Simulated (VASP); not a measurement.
A convergence study with VASP on PbO₂ (rutile): one setting is varied, all else stays as given below, so the limit is that of these other settings.

```xyz
6
Lattice="4.9600 0.0000 0.0000 0.0000 4.9600 0.0000 0.0000 0.0000 3.3900" Properties=species:S:1:pos:R:3 pbc="T T T"
Pb     0.0000     0.0000     0.0000
Pb     2.4800     2.4800     1.6950
O      1.5227     1.5227     0.0000
O      4.0027     0.9573     1.6950
O      0.9573     4.0027     1.6950
O      3.4373     3.4373     0.0000
```

Calculation: PBE GGA, VASP's PBE PAW potentials (set 64) (plane waves; VASP). The tightest run used: 700 eV cut-off, 10×10×14 Monkhorst-Pack mesh, first-order Methfessel-Paxton smearing of 0.10 eV, potentials Pb_d O.

```tsv
setting	E (eV/atom)	pressure (GPa)	largest force (eV/Å)	irreducible k-points
1×1×1 mesh	-4.0167	43.43	1.523	1
1×1×2 mesh	-5.3503	7.86	0.424	1
2×2×3 mesh	-5.2887	8.76	0.120	2
```

These are the cheaper rows. Estimate the results at 10×10×14 mesh, and how far the last row shown lies from them.

```
quantity              tightest run  last row shown is off by
--------------------  ------------  ------------------------
E (eV/atom)                -5.2895                    0.0009
pressure (GPa)                8.79                     -0.03
largest force (eV/Å)         0.041                     0.079
```

The compound is PbO2 in the rutile structure. The cell was not relaxed at this level.
